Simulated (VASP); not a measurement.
Runs of VASP 6.6.1 on SnCl2. The cell holds a slab with vacuum, 3 atoms: a = 4.035 Å, b = 4.035 Å, c = 32.000 Å, α = 90.00°, β = 90.00°, γ = 120.00°. The cell was built by a generator and needn't be a form met in nature.

```csv
task,cell,smearing,mesh quality,gap on the mesh (eV),largest force (eV/Å)
single point,"P-6m2, 150.43 Å³/atom",gaussian 0.02 eV,not flagged,2.75,0.01
relaxation of the atoms,"atoms relaxed from: biaxial strain +0.020, atoms relaxed",gaussian 0.02 eV,not flagged,2.85,-
single point,"P-6m2, 150.32 Å³/atom",gaussian 0.02 eV,not flagged,2.75,-
single point,"biaxial strain +0.020, atoms relaxed",gaussian 0.02 eV,not flagged,2.85,-
single point,"P-6m2, 89.74 Å³/atom",gaussian 0.1 eV,coarse,(a),9.95
```

Alike in all rows: level PBE+D3(BJ); potentials or basis VASP PAW PBE potentials, release 64 (Sn_d, Cl); no spin polarisation; k mesh 6 × 6 × 1; cutoff (eV) 520.

**Question.** Fill in the values left out.

**Answer.** (a) none.

Caveats: some runs use coarse meshes; spin-orbit coupling is left out, which moves the levels of the heavy elements (some runs).

A k mesh can miss the band edges, and the runs leave out spin-orbit coupling on Sn.

Wall times with 3 atoms in the input: PBE+D3(BJ) single point (4 runs), 85 s to 3.5 min each; PBE+D3(BJ) relaxation, 4.2 min. They ran on one MPI rank of Intel Xeon Platinum 8375C (Ice Lake). Launch command: `mpirun -np 1 vasp_std > vasp.out`. The times give a sense of scale, and aren't a controlled comparison. The hosts were shared with other jobs.
